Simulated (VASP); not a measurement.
Input:

```
CELL_PARAMETERS angstrom
      0.00000     3.05623     3.05623
      3.05623     0.00000     3.05623
      3.05623     3.05623     0.00000
ATOMIC_POSITIONS crystal
  Hg 0.00000 0.00000 0.00000
  Se 0.25000 0.25000 0.25000
```

The numbers are results of vdW-DF-cx, VASP's PBE PAW potentials (set 64) (plane waves; VASP 6.6.1), not measurements. Numerical set-up: 520 eV cut-off, 10×10×10 Γ-centred mesh, first-order Methfessel-Paxton smearing of 0.10 eV, potentials Hg Se.

**Question.** Give the stress tensor in GPa (positive for a compressed cell).

**Answer.** 
```
1.61  0.00  0.00
0.00  1.61  0.00
0.00  0.00  1.61
```
The pressure is its mean diagonal, 1.61 GPa.

The compound is HgSe in the zinc blende structure. This cell is one point of a volume scan, at 0.97 of the reference volume.
